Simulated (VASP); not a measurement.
Here is the system:

```yaml
crystal:
  lattice:
    - [4.85991, 0.00000, 0.00000]
    - [0.00000, 4.85991, 0.00000]
    - [0.00000, 0.00000, 4.85991]
  atoms:
    - { symbol: Si, position: [0.50000, 0.50000, 0.50000] }
    - { symbol: Si, position: [0.00000, 0.00000, 0.00000] }
    - { symbol: Mo, position: [0.25000, 0.00000, 0.50000] }
    - { symbol: Mo, position: [0.50000, 0.25000, 0.00000] }
    - { symbol: Mo, position: [0.50000, 0.75000, 0.00000] }
    - { symbol: Mo, position: [0.75000, 0.00000, 0.50000] }
    - { symbol: Mo, position: [0.00000, 0.50000, 0.75000] }
    - { symbol: Mo, position: [0.00000, 0.50000, 0.25000] }
```

The numbers are results of PBEsol GGA, VASP's PBE PAW potentials (set 64) (plane waves; VASP), not measurements. Run with 480 eV cut-off, 10×10×10 Γ-centred mesh, first-order Methfessel-Paxton smearing of 0.10 eV, potentials Si Mo_sv.

Each row applies one change to this cell, which was relaxed at other settings and keeps the small stress of the first row; at a fixed cut-off the stress holds a Pulay part, so it need not integrate to ΔE exactly. Stress is in GPa, positive when the cell is compressed.

| change | ΔE (meV/atom) | σxx | σyy | σzz | largest shear component, with its sign (GPa) | largest force (eV/Å) |
|---|---|---|---|---|---|---|
| none | 0.0 | 0.80 | 0.80 | 0.80 | 0.00 | 0.000 |
| biaxial strain of +0.5 % in the xy plane with the ions relaxed | 0.7 | -2.43 | -2.43 | -0.67 | 0.00 | 0.004 |
| biaxial strain of -0.5 % in the xy plane | 2.3 | 4.23 | 4.23 | 2.35 | 0.00 | 0.005 |
| biaxial strain of +1.0 % in the xy plane with the ions relaxed | ___ | ___ | ___ | ___ | ___ | ___ |
| biaxial strain of -1.0 % in the xy plane with the ions relaxed | 7.7 | 7.85 | 7.85 | 3.96 | 0.00 | 0.000 |
| biaxial strain of +1.5 % in the xy plane with the ions relaxed | 10.5 | -8.36 | -8.36 | -3.46 | 0.00 | 0.000 |
| biaxial strain of -1.5 % in the xy plane with the ions relaxed | ___ | ___ | ___ | ___ | ___ | ___ |
| biaxial strain of +2.0 % in the xy plane with the ions relaxed | 19.3 | -11.08 | -11.08 | -4.75 | 0.00 | 0.000 |
| biaxial strain of -2.0 % in the xy plane | 28.5 | 15.70 | 15.70 | 7.40 | 0.00 | 0.004 |
| biaxial strain of +2.5 % in the xy plane with the ions relaxed | 30.5 | -13.63 | -13.63 | -6.00 | 0.00 | 0.000 |
| biaxial strain of -2.5 % in the xy plane | 44.1 | 19.95 | 19.95 | 9.24 | 0.00 | 0.000 |
| biaxial strain of +3.0 % in the xy plane with the ions relaxed | 44.2 | -16.04 | -16.04 | -7.20 | 0.00 | 0.003 |
| biaxial strain of -3.0 % in the xy plane with the ions relaxed | 63.5 | 24.43 | 24.43 | 11.17 | 0.00 | 0.000 |

Q: What belongs in the gaps?

A: 
- biaxial strain of +1.0 % in the xy plane with the ions relaxed, ΔE (meV/atom): 4.2
- biaxial strain of +1.0 % in the xy plane with the ions relaxed, σxx: -5.49
- biaxial strain of +1.0 % in the xy plane with the ions relaxed, σyy: -5.49
- biaxial strain of +1.0 % in the xy plane with the ions relaxed, σzz: -2.09
- biaxial strain of +1.0 % in the xy plane with the ions relaxed, largest shear component, with its sign (GPa): 0.00
- biaxial strain of +1.0 % in the xy plane with the ions relaxed, largest force (eV/Å): 0.000
- biaxial strain of -1.5 % in the xy plane with the ions relaxed, ΔE (meV/atom): 16.4
- biaxial strain of -1.5 % in the xy plane with the ions relaxed, σxx: 11.67
- biaxial strain of -1.5 % in the xy plane with the ions relaxed, σyy: 11.67
- biaxial strain of -1.5 % in the xy plane with the ions relaxed, σzz: 5.64
- biaxial strain of -1.5 % in the xy plane with the ions relaxed, largest shear component, with its sign (GPa): 0.00
- biaxial strain of -1.5 % in the xy plane with the ions relaxed, largest force (eV/Å): 0.000

Failed runs are left out, and for metals the shear rows, which the mesh's noise covers.

The compound is Mo3Si in the A15 structure.
